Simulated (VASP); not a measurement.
SiSnCl2, 4 atoms in the cell. The cell holds a slab with vacuum, 4 atoms: a = 4.436 Å, b = 4.436 Å, c = 34.547 Å, α = 90.00°, β = 90.00°, γ = 120.00°. The cell was built by a generator and needn't be a form met in nature.

```yaml
Program: VASP 6.6.1
Task: single point
Functional: PBE
Dispersion: D3(BJ)
Potentials_or_basis: VASP PAW PBE potentials, release 64 (Si, Sn_d, Cl)
Cutoff: 520 eV
k_mesh: 9 × 9 × 1
Occupations: gaussian, width 0.02 eV
Spin: no spin polarisation
Dipole_correction: yes
Further_INCAR_settings: ALGO = Fast; EDIFF = 1e-07; NBANDS = 24
```

Potentials or basis: VASP PAW PBE potentials, release 64 (Si, Sn_d, Cl).

Command:

```bash
$ cat potpaw_PBE.64/Si/POTCAR potpaw_PBE.64/Sn_d/POTCAR potpaw_PBE.64/Cl/POTCAR > POTCAR
$ mpirun -np 1 vasp_std > vasp.out
```

Hardware: 1 thread of Intel(R) Xeon(R) Platinum 8259CL CPU @ 2.50GHz (Skylake/Cascade Lake) (shared host).

Task: Estimate the wall time of this run.

Result: Wall time 17 min on 1 thread of Intel(R) Xeon(R) Platinum 8259CL CPU @ 2.50GHz (Skylake/Cascade Lake), with other jobs on the host, peak memory 0.83 GiB. Counts: scf iterations 36, k points 12.
